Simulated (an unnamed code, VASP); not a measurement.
# Cross-check of Ni (S3(111) boundary in fcc Ni) between VASP and the unnamed code, part 2 of 2

Aim: how closely do two programs agree when they are given the same cell, functional and k mesh? The cell is taken from a series of runs on this material, whose earlier steps may have relaxed, scaled, displaced or heated it; both programs get it as it stands.

VASP 6.6.1 and the unnamed code.

So far: The starting structure; the unnamed code: relaxation, PBE.

## 3. VASP: single point, PBE

Level of this step: PBE, spin-polarised from a ferromagnetic start; plane waves and PAW (Ni) (VASP).

The same cell, functional, mesh and smearing now go to VASP, with its own data sets and cutoff.

Lines of VASP's logs that name or quote its potential files are left out.

The input, INCAR:

```
SYSTEM = Ni
PREC = Accurate
ENCUT = 520
EDIFF = 1E-06
NELM = 200
ISMEAR = -1
SIGMA = 0.1
LREAL = .FALSE.
ALGO = Normal
GGA = PE
NBANDS = 71
ISPIN = 2
MAGMOM = 0.71 0.69 0.65 0.64 0.65 0.64 0.64 0.65 0.69 0.71
LASPH = .TRUE.
LMAXMIX = 4
LORBIT = 11
LWAVE = .FALSE.
LCHARG = .FALSE.
ISIF = 2
GGA_COMPAT = .FALSE.
KPAR = 4
```

The input, POSCAR:

```
Ni
1.0
    2.4918442969      0.0000000000      0.0000000000
   -1.2459221485      2.1580004634      0.0000000000
    0.0000000000      0.0000000000     29.3112411374
Ni
10
Direct
    0.6666664941      0.3333331073      0.1705830189
    0.9999998274      0.9999997740      0.2399960468
    0.3333331608      0.6666664406      0.3094091089
    0.6666664941      0.3333331073      0.3788221368
    0.9999998274      0.9999997740      0.4482351647
    0.6666664941      0.3333331073      0.5176482268
    0.3333331608      0.6666664406      0.5870612547
    0.9999998274      0.9999997740      0.6564742827
    0.6666664941      0.3333331073      0.7258873447
    0.3333331608      0.6666664406      0.7953003727
```

The input, KPOINTS:

```
Automatic mesh
0
Gamma
11 11 1
0 0 0
```

Potentials, in the order of the species: Ni (PBE family, release 64).

On the command line:

```console
> mpirun -np 4 vasp_std
```

Numbers of over 12 decimals in the logs are rounded to 6 here.

Log:

```text
[banner, memory and clock lines left out]
running    4 mpi-ranks, on    1 nodes
 distrk:  each k-point on    1 cores,    4 groups
 distr:  one band on    1 cores,    1 groups

 POSCAR found type information on POSCAR Ni
 POSCAR found :  1 types and      10 ions
 LDA part: xc-table for (Slater+PW92), standard interpolation
 POSCAR, INCAR and KPOINTS ok, starting setup
 FFT: planning ... GRIDC
 FFT: planning ... GRID_SOFT
 FFT: planning ... GRID
 WAVECAR not read
 entering main loop
       N       E                     dE             d eps       ncg     rms          rms(c)
DAV:   1     0.799370878186E+03    0.79937E+03   -0.43909E+04  4552   0.189E+03
DAV:   2     0.215924614378E+02   -0.77778E+03   -0.73265E+03  4544   0.382E+02
DAV:   3    -0.610963411105E+02   -0.82689E+02   -0.72837E+02  4719   0.157E+02
DAV:   4    -0.636498539704E+02   -0.25535E+01   -0.25336E+01  4948   0.315E+01
DAV:   5    -0.636889442218E+02   -0.39090E-01   -0.39087E-01  6722   0.283E+00    0.308E+01
DAV:   6    -0.852751050230E+02   -0.21586E+02   -0.13962E+02  5504   0.180E+02    0.576E+01
DAV:   7    -0.914242881848E+02   -0.61492E+01   -0.15343E+02  5990   0.155E+02    0.561E+01
DAV:   8    -0.788547866112E+02    0.12570E+02   -0.10517E+02  6064   0.996E+01    0.545E+01
DAV:   9    -0.778246799280E+02    0.10301E+01   -0.94821E+01  5334   0.831E+01    0.625E+01
DAV:  10    -0.889666618400E+02   -0.11142E+02   -0.21444E+02  6318   0.101E+02    0.654E+01
DAV:  11    -0.675861748025E+02    0.21380E+02   -0.85428E+01  6312   0.833E+01    0.452E+01
DAV:  12    -0.736226350638E+02   -0.60365E+01   -0.87274E+01  5614   0.810E+01    0.554E+01
DAV:  13    -0.633915690396E+02    0.10231E+02   -0.57373E+01  5342   0.916E+01    0.398E+01
DAV:  14    -0.645166756772E+02   -0.11251E+01   -0.38333E+01  5386   0.731E+01    0.496E+01
[...]
DAV:  65    -0.536783802705E+02   -0.31866E-04   -0.52889E-06  3181   0.189E-02    0.157E-02
DAV:  66    -0.536783849236E+02   -0.46531E-05   -0.23117E-06  3200   0.135E-02    0.126E-02
DAV:  67    -0.536783871194E+02   -0.21958E-05   -0.49424E-07  2949   0.844E-03    0.943E-03
DAV:  68    -0.536783905893E+02   -0.34698E-05   -0.49919E-07  3019   0.643E-03    0.541E-03
DAV:  69    -0.536783921201E+02   -0.15309E-05   -0.16748E-07  2968   0.343E-03    0.288E-03
DAV:  70    -0.536783945104E+02   -0.23902E-05   -0.13943E-07  2898   0.275E-03    0.132E-03
DAV:  71    -0.536783955542E+02   -0.10438E-05   -0.63278E-08  2933   0.179E-03    0.881E-04
DAV:  72    -0.536783962430E+02   -0.68883E-06   -0.23366E-08  2882   0.116E-03
   1 F= -.53678396E+02 E0= -.53395478E+02  d E =-.565837E+00  mag=     6.1870
```

Parts of OUTCAR (step 3):

```text
ion  position               nearest neighbor table
   1  0.667  0.333  0.171-   2 2.49   2 2.49   2 2.49
   2  1.000  1.000  0.240-   1 2.49   1 2.49   1 2.49   3 2.49   3 2.49   3 2.49
   3  0.333  0.667  0.309-   4 2.49   4 2.49   4 2.49   2 2.49   2 2.49   2 2.49
   4  0.667  0.333  0.379-   3 2.49   5 2.49   3 2.49   5 2.49   3 2.49   5 2.49
   5  1.000  1.000  0.448-   4 2.49   4 2.49   4 2.49   6 2.49   6 2.49   6 2.49
   6  0.667  0.333  0.518-   7 2.49   7 2.49   7 2.49   5 2.49   5 2.49   5 2.49
   7  0.333  0.667  0.587-   6 2.49   6 2.49   6 2.49   8 2.49   8 2.49   8 2.49
   8  1.000  1.000  0.656-   7 2.49   7 2.49   7 2.49   9 2.49   9 2.49   9 2.49
   9  0.667  0.333  0.726-  10 2.49  10 2.49  10 2.49   8 2.49   8 2.49   8 2.49
  10  0.333  0.667  0.795-   9 2.49   9 2.49   9 2.49

  LATTYP: Found a hexagonal cell.
 ALAT       =     2.4918442969
 C/A-ratio  =    11.7628702459

 Subroutine GETGRP returns: Found  6 space group operations
 (whereof  6 operations were pure point group operations)

The static configuration has the point symmetry C_3v.

 Found     16 irreducible k-points:

   k-points           NKPTS =     16   k-points in BZ     NKDIM =     16   number of bands    NBANDS=     71

   dimension x,y,z NGX =    20 NGY =   20 NGZ =  224
   dimension x,y,z NGXF=    40 NGYF=   40 NGZF=  448

   ENCUT  =  520.0 eV  38.22 Ry    6.18 a.u.   4.63  4.63 54.50*2*pi/ulx,y,z

   NELECT =     100.0000    total number of electrons

 k-points in reciprocal lattice and weights: Automatic mesh
   0.00000000  0.00000000  0.00000000       0.008
   0.09090909  0.00000000  0.00000000       0.050
   0.18181818 -0.00000000  0.00000000       0.050
   0.27272727 -0.00000000  0.00000000       0.050
   0.36363636  0.00000000  0.00000000       0.050
   0.45454545  0.00000000  0.00000000       0.050
   0.09090909  0.09090909  0.00000000       0.050
   0.18181818  0.09090909  0.00000000       0.099
   0.27272727  0.09090909  0.00000000       0.099
[...]
0.27272727  0.27272727  0.00000000       0.050
   0.36363636  0.27272727  0.00000000       0.050

 average (electrostatic) potential at core
       1 -86.1898       2 -86.4221       3 -86.4123       4 -86.3962       5 -86.4043
       6 -86.3970       7 -86.3970       8 -86.4120       9 -86.4214      10 -86.1906

 E-fermi :   4.9547

 spin component 1
 k-point     1 :       0.0000    0.0000    0.0000
  band No.  band energies     occupation
    ...
     56       4.3213      0.99823
     57       4.3213      0.99823
     58       4.3552      0.99752
     59       4.3552      0.99752
     60       4.8834      0.67106
     61       5.0310      0.31811
     62       9.5790      0.00000
     63      10.2137      0.00000
     64      11.3442      0.00000
     65      11.8693      0.00000
    ...

 k-point     2 :       0.0909    0.0000    0.0000
  band No.  band energies     occupation
    ...
     54       4.2380      0.99923
     55       4.2517      0.99912
     56       4.3276      0.99811
     57       4.3654      0.99725
     58       4.6124      0.96842
     59       5.1173      0.16447
     60       5.7427      0.00038
     61       6.0020      0.00003
     62       9.8376      0.00000
     63      10.4123      0.00000
    ...

 k-point     3 :       0.1818   -0.0000    0.0000
  band No.  band energies     occupation
    ...
     53       4.2506      0.99913
     54       4.3305      0.99806
     55       4.3422      0.99782
     56       4.3901      0.99648
     57       4.7961      0.83008
     58       5.4186      0.00958
     59       6.2128      0.00000
     60       7.0568      0.00000
     61       7.5456      0.00000
     62      10.6086      0.00000
    ...

 k-point     4 :       0.2727   -0.0000    0.0000
  band No.  band energies     occupation
    ...
     52       4.2378      0.99923
     53       4.2616      0.99902
     54       4.3574      0.99746
     55       4.4160      0.99545
     56       4.7708      0.86285
     57       5.4848      0.00496
     58       6.3780      0.00000
     59       7.4351      0.00000
     60       8.5441      0.00000
     61       9.3404      0.00000
    ...

 k-point     5 :       0.3636    0.0000    0.0000
  band No.  band energies     occupation
    ...
     51       4.3569      0.99747
     52       4.3802      0.99681
     53       4.4061      0.99587
     54       4.4368      0.99440
     55       4.7172      0.91494
     56       5.4693      0.00579
     57       6.4245      0.00000
     58       7.5164      0.00000
     59       8.7200      0.00000
     60       9.9562      0.00000
    ...

 k-point     6 :       0.4545    0.0000    0.0000
  band No.  band energies     occupation
    ...
     47       4.4577      0.99311
     48       4.4685      0.99233
     49       4.5059      0.98889
     50       4.5084      0.98861
     51       4.8996      0.63448
     52       5.1819      0.09348
     53       5.7532      0.00034
     54       5.9974      0.00003
     55       6.2813      0.00000
     56       6.6603      0.00000
    ...

  Total       -2.1560028     -2.1560028     -0.8779032      0.0000000      0.0000000      0.0000000
  in kB      -21.9155949    -21.9155949     -8.9238149      0.0000000      0.0000000      0.0000000
  external PRESSURE =     -17.5850015 kB  Pullay stress =       0.0000000 kB

  energy-cutoff  :      520.00
  volume of cell :      157.62
      direct lattice vectors                 reciprocal lattice vectors
     2.491844297  0.000000000  0.000000000     0.401309183  0.231695965  0.000000000
    -1.245922149  2.158000463  0.000000000     0.000000000  0.463391930  0.000000000
     0.000000000  0.000000000 29.311241137     0.000000000  0.000000000  0.034116604

 POSITION                                       TOTAL-FORCE (eV/Angst)
 -----------------------------------------------------------------------------------
      1.24592      0.71933      5.00000         0.000000     -0.000000      0.160446
      1.24592      2.15800      7.03458        -0.000000     -0.000000     -0.130663
     -0.00000      1.43867      9.06917        -0.000000     -0.000000     -0.006643
      1.24592      0.71933     11.10375        -0.000000     -0.000000     -0.037895
      1.24592      2.15800     13.13833         0.000000     -0.000000      0.008232
      1.24592      0.71933     15.17291        -0.000000     -0.000000      0.025680
     -0.00000      1.43867     17.20749         0.000000      0.000000     -0.001674
      1.24592      2.15800     19.24208        -0.000000     -0.000000      0.013509
      1.24592      0.71933     21.27666         0.000000      0.000000      0.130721
     -0.00000      1.43867     23.31124        -0.000000      0.000000     -0.161713
 -----------------------------------------------------------------------------------
    total drift:                               -0.000011     -0.000031     -0.000009

  FREE ENERGIE OF THE ION-ELECTRON SYSTEM (eV)
  ---------------------------------------------------
  free  energy   TOTEN  =       -53.6783962430 eV

  energy  without entropy=      -53.1125591972  energy(sigma->0) =      -53.39547772

 total charge
# of ion       s       p       d       tot
------------------------------------------
    1        0.487   0.377   8.302   9.166
    2        0.490   0.489   8.314   9.292
    3        0.495   0.492   8.313   9.300
    4        0.494   0.491   8.315   9.301
    5        0.494   0.493   8.314   9.301
    6        0.494   0.491   8.315   9.300
    7        0.495   0.493   8.314   9.301
    8        0.495   0.492   8.313   9.300
    9        0.490   0.489   8.314   9.292
   10        0.487   0.377   8.302   9.166
--------------------------------------------------
tot          4.921   4.684  83.115  92.721

 magnetization (x)
# of ion       s       p       d       tot
------------------------------------------
    1       -0.005  -0.022   0.703   0.676
    2       -0.008  -0.026   0.687   0.653
    3       -0.006  -0.024   0.645   0.615
    4       -0.007  -0.025   0.633   0.601
    5       -0.006  -0.024   0.645   0.615
    6       -0.006  -0.024   0.634   0.604
    7       -0.007  -0.024   0.638   0.606
    8       -0.006  -0.024   0.647   0.617
    9       -0.008  -0.026   0.687   0.654
   10       -0.004  -0.022   0.705   0.678
--------------------------------------------------
tot         -0.063  -0.241   6.623   6.319

[... 6 further parts left out ...]
```

The magnetic state follows from one typed start and may not be the lowest.

## 4. Side by side

Known differences besides the potentials themselves: VASP starts from the moments at which the unnamed code ended; the data sets differ in valence electrons: 180 a cell in the unnamed code, 100 in VASP; the data sets hold 180 valence electrons in the unnamed code (PAW soft_1 files) and 100 in VASP; the cutoff is 420 eV in the unnamed code and 520 eV in VASP. Total energies have different zeros and are not compared.

Forces (eV/Å; atoms numbered as in POSCAR):

| atom | unnamed code x, y, z | VASP x, y, z |
| --- | --- | --- |
| Ni1 | 0.000, 0.000, 0.158 | 0.000, 0.000, 0.160 |
| Ni2 | 0.000, 0.000, -0.130 | 0.000, 0.000, -0.131 |
| Ni3 | 0.000, 0.000, -0.005 | 0.000, 0.000, -0.007 |
| Ni4 | 0.000, 0.000, -0.041 | 0.000, 0.000, -0.038 |
| Ni5 | 0.000, 0.000, 0.009 | 0.000, 0.000, 0.008 |
| Ni6 | 0.000, 0.000, 0.028 | 0.000, 0.000, 0.026 |
| Ni7 | 0.000, 0.000, -0.002 | 0.000, 0.000, -0.002 |
| Ni8 | 0.000, 0.000, 0.013 | 0.000, 0.000, 0.014 |
| Ni9 | 0.000, 0.000, 0.129 | 0.000, 0.000, 0.131 |
| Ni10 | 0.000, 0.000, -0.160 | 0.000, 0.000, -0.162 |

The forces differ by 1.0 meV/Å r.m.s., which is 1.9 % of the r.m.s. force of 0.05 eV/Å (both taken over all components).

## 5. Summary of results

| Item | Value |
| --- | --- |
| r.m.s. force difference (single point, PBE) | 1.0 meV/Å |

What this shows: The r.m.s. force difference is 1.0 meV/Å (single point, PBE), within the 12 meV/Å picked in this series as the mark of a large difference. 1 further run of this series is not shown here. How closely two codes agree says nothing of how well the functional describes the real material.

[Lines on the potential files, build, host, timing and source positions are cut from VASP's logs without a mark.]

[Logs are printed without paths, hosts, clocks, repeated set-up lines and the standing remarks that a program may print on its own settings, such as how far it seeks lower states.]

[Hosts, paths, dates, database ids (printed as entryN), source tags and the programs' standing remarks are cut or masked in the printed files.]
